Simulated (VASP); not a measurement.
All values below come from r2SCAN meta-GGA, VASP's PBE PAW potentials (set 64) (plane waves; VASP).

Gaps are without spin-orbit coupling.

Problem. Order these relaxed crystals by band gap, smallest first: BaS2, C2/c (15); AlGa3N4, P-43m (215); AlInSb2, P-4m2 (115); CuI, F-43m (216).

Solution. AlInSb2, P-4m2 (115) (0.95 eV), CuI, F-43m (216) (1.69 eV), BaS2, C2/c (15) (1.97 eV), AlGa3N4, P-43m (215) (2.79 eV)
